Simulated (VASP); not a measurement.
A convergence study with VASP on ZrC (rock salt): one setting is varied, all else stays as given below, so the limit is that of these other settings. The cell's lengths are 1 % over those of the tabulated start and one atom is moved, so it is off equilibrium.

```
ZrC
1.0
    0.00000     2.37350     2.37350
    2.37350     0.00000     2.37350
    2.37350     2.37350     0.00000
Zr C
1 1
Cartesian
  0.00000   0.00000   0.00000
  2.43410   2.37350   2.37350
```

Method: PBE GGA, VASP's PBE PAW potentials (set 64) (plane waves; VASP 6.6.1). The tightest run used: 1000 eV cut-off, 15×15×15 Γ-centred mesh, first-order Methfessel-Paxton smearing of 0.10 eV, potentials Zr_sv C.

Question: The settings run are ENCUT = 250; ENCUT = 300; ENCUT = 350; ENCUT = 400; ENCUT = 450; ENCUT = 500; ENCUT = 550; ENCUT = 600; ENCUT = 650; ENCUT = 700; ENCUT = 750; ENCUT = 800; ENCUT = 850; ENCUT = 1000. From which on does the energy per atom stay within 0.01 eV/atom of the tightest run?

Answer: From ENCUT = 300 on: it is off by 0.0022 there and by no more than 0.01 in any finer run, while ENCUT = 250 is off by 0.0212.
```tsv
setting	E (eV/atom)	pressure (GPa)	largest force (eV/Å)	plane waves	difference judged (eV/atom)
ENCUT = 250	-9.7437	-16.46	0.344	259	0.0212
ENCUT = 300	-9.7246	-10.92	0.340	331	0.0022
ENCUT = 350	-9.7228	-7.64	0.357	411	0.0003
ENCUT = 400	-9.7233	-5.55	0.356	531	0.0009
ENCUT = 450	-9.7215	-4.79	0.355	590	0.0009
ENCUT = 500	-9.7206	-4.65	0.355	692	0.0018
ENCUT = 550	-9.7206	-4.70	0.355	801	0.0019
ENCUT = 600	-9.7209	-4.74	0.355	914	0.0015
ENCUT = 650	-9.7214	-4.74	0.355	1020	0.0011
ENCUT = 700	-9.7218	-4.74	0.355	1143	0.0006
ENCUT = 750	-9.7221	-4.72	0.355	1272	0.0003
ENCUT = 800	-9.7224	-4.70	0.355	1397	0.0001
ENCUT = 850	-9.7224	-4.68	0.354	1524	0.0000
ENCUT = 1000	-9.7224	-4.65	0.354	1948	0.0000
```

Left out are rungs that failed or repeat a setting and relaxations that didn't move; long series are thinned to 24 rows.

The compound is ZrC in the rock salt structure. The cell was not relaxed at this level, it is distorted from the ideal structure.
